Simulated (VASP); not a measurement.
These are PBE GGA, VASP's PBE PAW potentials (set 64) (plane waves; VASP) values and carry that method's errors.

The input files of a VASP run:

**POSCAR**
```
Al31As32Si
1
   11.4648462108     0.0000000000     0.0000000000
    0.0000000000    11.4648462108    -0.0000000000
   -0.0000000000    -0.0000000000    11.4648462108
Al As Si
31 32 1
Direct
  0.5000000000   0.0000000000   0.0000000000
  0.7500000000   0.2500000000   0.0000000000
  0.7500000000   0.0000000000   0.2500000000
  0.0000000000   0.0000000000   0.0000000000
  0.2500000000   0.2500000000   0.0000000000
  0.5000000000   0.5000000000   0.0000000000
  0.7500000000   0.7500000000   0.0000000000
  0.2500000000   0.0000000000   0.2500000000
  0.5000000000   0.2500000000   0.2500000000
  0.7500000000   0.5000000000   0.2500000000
  0.5000000000   0.0000000000   0.5000000000
  0.7500000000   0.2500000000   0.5000000000
  0.7500000000   0.0000000000   0.7500000000
  0.0000000000   0.5000000000   0.0000000000
  0.2500000000   0.7500000000   0.0000000000
  0.0000000000   0.2500000000   0.2500000000
  0.2500000000   0.5000000000   0.2500000000
  0.5000000000   0.7500000000   0.2500000000
  0.0000000000   0.0000000000   0.5000000000
  0.2500000000   0.2500000000   0.5000000000
  0.7500000000   0.7500000000   0.5000000000
  0.2500000000   0.0000000000   0.7500000000
  0.5000000000   0.2500000000   0.7500000000
  0.7500000000   0.5000000000   0.7500000000
  0.0000000000   0.7500000000   0.2500000000
  0.0000000000   0.5000000000   0.5000000000
  0.2500000000   0.7500000000   0.5000000000
  0.0000000000   0.2500000000   0.7500000000
  0.2500000000   0.5000000000   0.7500000000
  0.5000000000   0.7500000000   0.7500000000
  0.0000000000   0.7500000000   0.7500000000
  0.6250000000   0.1250000000   0.1250000000
  0.8750000000   0.3750000000   0.1250000000
  0.8750000000   0.1250000000   0.3750000000
  0.1250000000   0.1250000000   0.1250000000
  0.3750000000   0.3750000000   0.1250000000
  0.6250000000   0.6250000000   0.1250000000
  0.8750000000   0.8750000000   0.1250000000
  0.3750000000   0.1250000000   0.3750000000
  0.6254120000   0.3791280000   0.3785100000
  0.8750000000   0.6250000000   0.3750000000
  0.6250000000   0.1250000000   0.6250000000
  0.8750000000   0.3750000000   0.6250000000
  0.8750000000   0.1250000000   0.8750000000
  0.1250000000   0.6250000000   0.1250000000
  0.3750000000   0.8750000000   0.1250000000
  0.1250000000   0.3750000000   0.3750000000
  0.3759340000   0.6266860000   0.3753560000
  0.6250000000   0.8750000000   0.3750000000
  0.1250000000   0.1250000000   0.6250000000
  0.3760720000   0.3791380000   0.6264630000
  0.6228980000   0.6213820000   0.6265360000
  0.8750000000   0.8750000000   0.6250000000
  0.3750000000   0.1250000000   0.8750000000
  0.6250000000   0.3750000000   0.8750000000
  0.8750000000   0.6250000000   0.8750000000
  0.1250000000   0.8750000000   0.3750000000
  0.1250000000   0.6250000000   0.6250000000
  0.3750000000   0.8750000000   0.6250000000
  0.1250000000   0.3750000000   0.8750000000
  0.3750000000   0.6250000000   0.8750000000
  0.6250000000   0.8750000000   0.8750000000
  0.1250000000   0.8750000000   0.8750000000
  0.4995310000   0.4975660000   0.5034070000
```

### INCAR
```
IBRION = 2
LCHARG = .FALSE.
ALGO = Fast   # Davidson, then RMM-DIIS
LORBIT = 10
LREAL = Auto   # projection in real space or not
LASPH = .TRUE.   # aspherical one-centre terms
ENCUT = 400
LMAXMIX = 4   # l cut-off of mixed one-centre charges
ISMEAR = 0
NSW = 60   # most ionic steps
LWAVE = .FALSE.
ISIF = 2   # forces and stress, cell fixed
NELM = 100   # most electronic steps
ISYM = 0
NELECT = 259.0
ISPIN = 2   # spin-polarised
EDIFF = 1E-5   # SCF stop (eV)
EDIFFG = -0.03
GGA = PE   # PBE
MAGMOM = 64*0.0156
PREC = Normal
NUPDOWN = 1
SIGMA = 0.05   # width (eV)
SYSTEM = Al31As32Si
NELMIN = 4
```

**KPOINTS**
```
kpoints
0
G
1 1 1
```

POTCAR, in this order: Al As Si (PBE.64 set). Program: vasp_gam.

Output of the run:

**OSZICAR**
```
...
DAV:   4    -0.294338997009E+03   -0.50870E+01   -0.50672E+01   752   0.130E+01
DAV:   5    -0.294450973382E+03   -0.11198E+00   -0.11164E+00   848   0.210E+00    0.185E+01
RMM:   6    -0.287390081738E+03    0.70609E+01   -0.11651E+01   648   0.461E+00    0.108E+01
RMM:   7    -0.286668033950E+03    0.72205E+00   -0.13741E+01   648   0.503E+00    0.349E+00
RMM:   8    -0.286537554518E+03    0.13048E+00   -0.13360E+00   650   0.218E+00    0.213E+00
RMM:   9    -0.286579125688E+03   -0.41571E-01   -0.54890E-01   649   0.121E+00    0.132E+00
RMM:  10    -0.286495118992E+03    0.84007E-01   -0.19646E-01   648   0.673E-01    0.316E-01
RMM:  11    -0.286507538416E+03   -0.12419E-01   -0.48965E-02   660   0.335E-01    0.377E-01
RMM:  12    -0.286508801112E+03   -0.12627E-02   -0.93624E-03   649   0.169E-01    0.271E-01
RMM:  13    -0.286508613491E+03    0.18762E-03   -0.45008E-03   652   0.105E-01    0.197E-01
RMM:  14    -0.286508228479E+03    0.38501E-03   -0.59416E-03   664   0.107E-01    0.967E-02
RMM:  15    -0.286508476862E+03   -0.24838E-03   -0.29123E-03   652   0.811E-02    0.601E-02
RMM:  16    -0.286508663640E+03   -0.18678E-03   -0.14608E-03   653   0.546E-02    0.429E-02
RMM:  17    -0.286508771175E+03   -0.10753E-03   -0.58432E-04   651   0.362E-02    0.385E-02
RMM:  18    -0.286509045457E+03   -0.27428E-03   -0.19217E-03   740   0.591E-02    0.314E-02
RMM:  19    -0.286509282118E+03   -0.23666E-03   -0.86138E-04   662   0.408E-02    0.303E-02
RMM:  20    -0.286509434078E+03   -0.15196E-03   -0.36898E-04   648   0.263E-02    0.315E-02
RMM:  21    -0.286509250922E+03    0.18316E-03   -0.27676E-04   647   0.271E-02    0.314E-02
RMM:  22    -0.286508713546E+03    0.53738E-03   -0.40998E-03   910   0.874E-02    0.235E-02
RMM:  23    -0.286508543198E+03    0.17035E-03   -0.16442E-03   857   0.530E-02    0.183E-02
RMM:  24    -0.286508495686E+03    0.47512E-04   -0.46200E-04   697   0.289E-02    0.108E-02
RMM:  25    -0.286508486603E+03    0.90829E-05   -0.41494E-04   687   0.280E-02    0.670E-03
RMM:  26    -0.286508496568E+03   -0.99649E-05   -0.24257E-04   655   0.211E-02    0.730E-03
RMM:  27    -0.286508501419E+03   -0.48513E-05   -0.37483E-05   489   0.982E-03
   1 F= -.28650850E+03 E0= -.28648148E+03  d E =-.286509E+03  mag=     1.0000
       N       E                     dE             d eps       ncg     rms          rms(c)
DAV:   1    -0.286546144166E+03   -0.37648E-01   -0.13040E+00   720   0.203E+00    0.408E-01
RMM:   2    -0.286552499543E+03   -0.63554E-02   -0.91179E-02   648   0.512E-01    0.151E-01
RMM:   3    -0.286553282244E+03   -0.78270E-03   -0.15597E-02   658   0.222E-01    0.882E-02
RMM:   4    -0.286553505723E+03   -0.22348E-03   -0.26706E-03   685   0.953E-02    0.609E-02
RMM:   5    -0.286553537417E+03   -0.31693E-04   -0.53993E-04   658   0.473E-02    0.328E-02
RMM:   6    -0.286553563936E+03   -0.26519E-04   -0.16688E-04   649   0.255E-02    0.177E-02
RMM:   7    -0.286553573971E+03   -0.10035E-04   -0.75005E-05   574   0.152E-02    0.938E-03
RMM:   8    -0.286553581545E+03   -0.75740E-05   -0.35380E-05   478   0.101E-02
   2 F= -.28655358E+03 E0= -.28653042E+03  d E =-.450801E-01  mag=     1.0000
       N       E                     dE             d eps       ncg     rms          rms(c)
DAV:   1    -0.286558174799E+03   -0.46008E-02   -0.50989E-01   700   0.127E+00    0.248E-01
RMM:   2    -0.286560765126E+03   -0.25903E-02   -0.35388E-02   648   0.320E-01    0.919E-02
RMM:   3    -0.286561074851E+03   -0.30973E-03   -0.59115E-03   656   0.138E-01    0.546E-02
RMM:   4    -0.286561150144E+03   -0.75293E-04   -0.10291E-03   671   0.595E-02    0.362E-02
RMM:   5    -0.286561164153E+03   -0.14009E-04   -0.21439E-04   662   0.296E-02    0.193E-02
RMM:   6    -0.286561171460E+03   -0.73068E-05   -0.55029E-05   526   0.152E-02
   3 F= -.28656117E+03 E0= -.28654075E+03  d E =-.526700E-01  mag=     1.0000
       N       E                     dE             d eps       ncg     rms          rms(c)
DAV:   1    -0.286568820734E+03   -0.76566E-02   -0.17899E-01   696   0.818E-01    0.189E-01
RMM:   2    -0.286569806548E+03   -0.98581E-03   -0.14098E-02   648   0.213E-01    0.769E-02
RMM:   3    -0.286569911135E+03   -0.10459E-03   -0.26991E-03   652   0.966E-02    0.408E-02
RMM:   4    -0.286569966535E+03   -0.55400E-04   -0.45237E-04   660   0.431E-02    0.267E-02
RMM:   5    -0.286569981975E+03   -0.15441E-04   -0.11765E-04   651   0.233E-02    0.145E-02
RMM:   6    -0.286569990927E+03   -0.89514E-05   -0.38659E-05   473   0.130E-02
   4 F= -.28656999E+03 E0= -.28655461E+03  d E =-.881947E-02  mag=     1.0000
       N       E                     dE             d eps       ncg     rms          rms(c)
DAV:   1    -0.286572533737E+03   -0.25518E-02   -0.21997E-01   696   0.905E-01    0.186E-01
RMM:   2    -0.286573827960E+03   -0.12942E-02   -0.16842E-02   648   0.232E-01    0.709E-02
RMM:   3    -0.286574028602E+03   -0.20064E-03   -0.28630E-03   653   0.102E-01    0.424E-02
RMM:   4    -0.286574063306E+03   -0.34704E-04   -0.45764E-04   659   0.448E-02    0.258E-02
RMM:   5    -0.286574075061E+03   -0.11755E-04   -0.11537E-04   654   0.240E-02    0.129E-02
RMM:   6    -0.286574081102E+03   -0.60415E-05   -0.33511E-05   443   0.130E-02
   5 F= -.28657408E+03 E0= -.28656342E+03  d E =-.129096E-01  mag=     1.0000
       N       E                     dE             d eps       ncg     rms          rms(c)
DAV:   1    -0.286577288184E+03   -0.32131E-02   -0.10581E-01   688   0.653E-01    0.134E-01
RMM:   2    -0.286578029098E+03   -0.74091E-03   -0.82671E-03   648   0.167E-01    0.537E-02
RMM:   3    -0.286578158236E+03   -0.12914E-03   -0.13931E-03   655   0.752E-02    0.342E-02
RMM:   4    -0.286578168278E+03   -0.10042E-04   -0.23824E-04   657   0.340E-02    0.206E-02
RMM:   5    -0.286578174755E+03   -0.64763E-05   -0.72307E-05   631   0.188E-02
   6 F= -.28657817E+03 E0= -.28657033E+03  d E =-.409365E-02  mag=     1.0000
       N       E                     dE             d eps       ncg     rms          rms(c)
DAV:   1    -0.286578365746E+03   -0.19747E-03   -0.97454E-03   736   0.198E-01    0.407E-02
RMM:   2    -0.286578434312E+03   -0.68566E-04   -0.79888E-04   648   0.520E-02    0.173E-02
RMM:   3    -0.286578449411E+03   -0.15100E-04   -0.14451E-04   658   0.241E-02    0.118E-02
RMM:   4    -0.286578450865E+03   -0.14539E-05   -0.23131E-05   410   0.110E-02
   7 F= -.28657845E+03 E0= -.28657133E+03  d E =-.436976E-02  mag=     1.0000
       N       E                     dE             d eps       ncg     rms          rms(c)
DAV:   1    -0.286579755451E+03   -0.13060E-02   -0.39896E-02   688   0.388E-01    0.813E-02
RMM:   2    -0.286579974815E+03   -0.21936E-03   -0.27153E-03   648   0.949E-02    0.301E-02
RMM:   3    -0.286580020776E+03   -0.45960E-04   -0.48063E-04   658   0.434E-02    0.197E-02
RMM:   4    -0.286580025792E+03   -0.50160E-05   -0.82220E-05   633   0.192E-02
   8 F= -.28658003E+03 E0= -.28657316E+03  d E =-.157493E-02  mag=     1.0000
       N       E                     dE             d eps       ncg     rms          rms(c)
DAV:   1    -0.286580265805E+03   -0.24503E-03   -0.42013E-02   688   0.399E-01    0.822E-02
RMM:   2    -0.286580500749E+03   -0.23494E-03   -0.28574E-03   648   0.976E-02    0.315E-02
RMM:   3    -0.286580552409E+03   -0.51660E-04   -0.51452E-04   659   0.449E-02    0.215E-02
RMM:   4    -0.286580558513E+03   -0.61042E-05   -0.85077E-05   638   0.198E-02
   9 F= -.28658056E+03 E0= -.28657384E+03  d E =-.210765E-02  mag=     1.0000
       N       E                     dE             d eps       ncg     rms          rms(c)
DAV:   1    -0.286581067293E+03   -0.51488E-03   -0.45136E-02   688   0.401E-01    0.790E-02
RMM:   2    -0.286581273468E+03   -0.20618E-03   -0.28694E-03   648   0.952E-02    0.287E-02
RMM:   3    -0.286581316676E+03   -0.43208E-04   -0.52810E-04   659   0.431E-02    0.189E-02
RMM:   4    -0.286581322189E+03   -0.55128E-05   -0.85628E-05   626   0.188E-02
  10 F= -.28658132E+03 E0= -.28657486E+03  d E =-.763676E-03  mag=     1.0000
```

File OUTCAR:
```
------------------------ aborting loop because EDIFF is reached ----------------------------------------
  FORCE on cell =-STRESS in cart. coord.  units (eV):
  Direction    XX          YY          ZZ          XY          YZ          ZX
  --------------------------------------------------------------------------------------
  Total       18.0002693     17.9792284     18.9638324      0.6410471      0.4433196      0.5672919
  in kB       19.1374859     19.1151157     20.1619248      0.6815470      0.4713275      0.6031322
  external PRESSURE =      19.4715088 kB  Pullay stress =       0.0000000 kB
  volume of cell :     1506.97
      direct lattice vectors                 reciprocal lattice vectors
    11.464846211  0.000000000  0.000000000     0.087223150  0.000000000  0.000000000
     0.000000000 11.464846211  0.000000000     0.000000000  0.087223150  0.000000000
     0.000000000  0.000000000 11.464846211     0.000000000  0.000000000  0.087223150
  FREE ENERGIE OF THE ION-ELECTRON SYSTEM (eV)
  ---------------------------------------------------
  free  energy   TOTEN  =      -286.5813221893 eV

  energy  without entropy=     -286.5684060116  energy(sigma->0) =     -286.57486410

 total charge

# of ion       s       p       d       tot
------------------------------------------
    1        0.410   0.356   0.000   0.766
    2        0.394   0.363   0.000   0.757
    3        0.394   0.364   0.000   0.758
    4        0.394   0.364   0.000   0.758
    5        0.394   0.364   0.000   0.758
    6        0.394   0.364   0.000   0.757
    7        0.394   0.363   0.000   0.758
    8        0.394   0.364   0.000   0.758
    9        0.395   0.364   0.000   0.758
   10        0.395   0.363   0.000   0.758
   11        0.394   0.364   0.000   0.757
   12        0.395   0.363   0.000   0.758
   13        0.394   0.364   0.000   0.758
   14        0.410   0.356   0.000   0.766
   15        0.394   0.363   0.000   0.757
   16        0.394   0.364   0.000   0.758
   17        0.395   0.364   0.000   0.759
   18        0.395   0.363   0.000   0.758
   19        0.410   0.356   0.000   0.766
   20        0.395   0.364   0.000   0.759
   21        0.395   0.364   0.000   0.759
   22        0.394   0.363   0.000   0.757
   23        0.395   0.363   0.000   0.758
   24        0.395   0.364   0.000   0.759
   25        0.394   0.364   0.000   0.758
   26        0.394   0.364   0.000   0.757
   27        0.395   0.363   0.000   0.758
   28        0.394   0.363   0.000   0.757
   29        0.395   0.363   0.000   0.758
   30        0.395   0.364   0.000   0.759
   31        0.394   0.363   0.000   0.758
   32        1.196   1.678   0.025   2.899
   33        1.194   1.671   0.024   2.888
   34        1.195   1.671   0.024   2.890
   35        1.188   1.684   0.025   2.896
   36        1.187   1.677   0.024   2.888
   37        1.186   1.686   0.025   2.897
   38        1.188   1.675   0.023   2.886
   39        1.188   1.678   0.024   2.889
   40        1.206   1.628   0.029   2.863
   41        1.188   1.676   0.023   2.887
   42        1.186   1.686   0.025   2.897
   43        1.187   1.675   0.023   2.886
   44        1.189   1.675   0.023   2.887
   45        1.196   1.678   0.025   2.900
   46        1.194   1.671   0.024   2.889
   47        1.188   1.678   0.024   2.890
   48        1.207   1.626   0.029   2.862
   49        1.188   1.676   0.023   2.888
   50        1.196   1.678   0.025   2.900
   51        1.205   1.627   0.029   2.861
   52        1.207   1.637   0.031   2.876
   53        1.195   1.671   0.024   2.890
   54        1.196   1.671   0.024   2.890
   55        1.188   1.676   0.023   2.888
   56        1.196   1.671   0.024   2.891
   57        1.195   1.672   0.024   2.891
   58        1.186   1.686   0.025   2.897
   59        1.187   1.675   0.023   2.886
   60        1.195   1.672   0.024   2.891
   61        1.188   1.676   0.023   2.887
   62        1.196   1.672   0.024   2.892
   63        1.189   1.676   0.023   2.888
   64        0.822   0.757   0.000   1.579
--------------------------------------------------
tot         51.265  65.452   0.788 117.506

 magnetization (x)

# of ion       s       p       d       tot
------------------------------------------
    1        0.011   0.002   0.000   0.014
    2        0.000   0.002   0.000   0.002
    3        0.000   0.002   0.000   0.002
    4        0.000   0.001   0.000   0.001
    5       -0.000   0.000   0.000   0.000
    6        0.000   0.001   0.000   0.001
    7        0.000   0.001   0.000   0.001
    8        0.000   0.002   0.000   0.002
    9        0.001   0.001   0.000   0.002
   10        0.002   0.004   0.000   0.005
   11        0.000   0.001   0.000   0.001
   12       -0.000  -0.001   0.000  -0.001
   13        0.000   0.001   0.000   0.001
   14        0.012   0.002   0.000   0.014
   15        0.000   0.002   0.000   0.002
   16        0.000   0.002   0.000   0.002
   17        0.001   0.001   0.000   0.002
...
```
(Selected blocks of OUTCAR.)

**CONTCAR**
```
Al31As32Si
   1.00000000000000
    11.4648462107999993    0.0000000000000000    0.0000000000000000
     0.0000000000000000   11.4648462107999993    0.0000000000000000
     0.0000000000000000    0.0000000000000000   11.4648462107999993
  Al              As              Si
    31    32     1
Direct
     0.5008584643345346    0.0010157020841009    0.0008899395079432
     0.7496302490074523    0.2492938488387052    0.0013174276033713
     0.7496079802121284    0.0012022684721378    0.2496370336031024
     0.0005870572256253    0.0004786305990087    0.0003939812762680
     0.2492561381625162    0.2493443058604540    0.0000670406440234
     0.5004286739165521    0.5002739068583208    0.0005284110248389
     0.7494407177189073    0.7495695350781942    0.9998533167802539
     0.2493119065063910    0.0002383319935373    0.2495797901684926
     0.5001450476969009    0.2497082556344931    0.2499222253511708
     0.7490966508675473    0.5009166008758753    0.2493980571795190
     0.5004570041859500    0.0004100827524099    0.5003022482208336
     0.7490142908488872    0.2492634775762047    0.5009617441092704
     0.7494008328649678    0.9999247744123818    0.7497469985353593
     0.0008542887801341    0.5008399713460562    0.0008659787267228
     0.2492678652076521    0.7497682611171202    0.0012949381471665
     0.0002310781727077    0.2493599122066158    0.2495217941098693
     0.2493177822984971    0.5000110243735049    0.2495913431972682
     0.5009092964761460    0.7494514113297077    0.2491406080531974
     0.0008020842556677    0.0008794991150860    0.5006589994585104
     0.2493523469714504    0.2494298494789839    0.4999825675691383
     0.7496930688347606    0.7497508610148717    0.5005533666692328
     0.2492876982325734    0.0012759928781806    0.7498833820215471
     0.5010070720209143    0.2490982895204308    0.7495614390851452
     0.7498293457660804    0.5002722792558855    0.7501788064374481
     0.0012992111335284    0.7497409262678684    0.2496152834085027
     0.0005883817113633    0.5002850970905870    0.5003182418948585
     0.2489322653499989    0.7493843420990557    0.5008136591383007
     0.0013862129664710    0.2493166682664489    0.7499184076785839
     0.2488781157959957    0.5009634933606028    0.7496817167832993
     0.5005450649321950    0.7499067092671275    0.7501919976591839
     0.9999262917691655    0.7495800990865800    0.7496582556989738
     0.6250215904732157    0.1256305413358530    0.1258686197578480
     0.8746889639550632    0.3750119918945992    0.1256567064642752
     0.8746537929166417    0.1255947332747976    0.3750565354068428
     0.1249828559033408    0.1249807258735493    0.1250051175482784
     0.3748533680557021    0.3748633585567596    0.1250920881352303
     0.6250113905158043    0.6250636994558711    0.1247971195785467
     0.8749775283799582    0.8749891758100916    0.1250969975151191
     0.3749478008807041    0.1250170833540879    0.3749973605382676
     0.6226700562884648    0.3766405435800717    0.3767565821750130
     0.8749582514680307    0.6250509970432983    0.3749713059929407
     0.6250020061468462    0.1247210815844653    0.6250998712995199
     0.8749744746918916    0.3748561978013537    0.6251651502031451
     0.8749658504436860    0.1250178507478238    0.8750402878386990
     0.1255354716789296    0.6250489074460259    0.1257014595304814
     0.3750045716471423    0.8748790273247886    0.1254798195340827
     0.1250248470871378    0.3748933035917972    0.3749191468105571
     0.3760126642523671    0.6232129509028476    0.3760270989477392
     0.6250422700873091    0.8748860506737580    0.3749601071917441
     0.1254996985520790    0.1254759338994144    0.6250486974035048
     0.3758755632671114    0.3759078107833380    0.6235229423015045
     0.6246763251203558    0.6245324953995699    0.6249690021837153
     0.8747273142755954    0.8748034242541560    0.6249434501177065
     0.3749824752387251    0.1254446975655996    0.8748537537901817
     0.6251099404520080    0.3748300569555853    0.8751122686509833
     0.8747581222514912    0.6249227647278497    0.8748092796259923
     0.1254004432514280    0.8748453306449432    0.3750409648079569
     0.1247240977566788    0.6250651645546808    0.6250725388649553
     0.3748973017153505    0.8749353920522244    0.6251306259782846
     0.1253632629071486    0.3750067093377273    0.8749219795486707
     0.3748748865487611    0.6250952767752674    0.8751155873820737
     0.6248817947468461    0.8748696330410904    0.8749151926836425
     0.1250191602871667    0.8749681364703501    0.8749991542535420
     0.5013863745333522    0.5018845451758214    0.5020961881975600
```

The cell is charged, with a uniform compensating background. The supercell is sampled at Γ alone, which is coarse: total energies, pressure and levels can be off, energies of defects by several tenths of an eV.

The cell is a supercell with a defect, built from AlAs (zinc blende): Si_Al, charge -2. Si on an Al site is a donor, so at this charge three electrons lie above the filled valence bands. They are spread over conduction-band states of the host, not bound to the Si atom (which carries only 0.063 of the 1 μB), so this isn't a true localised charge state of the defect.
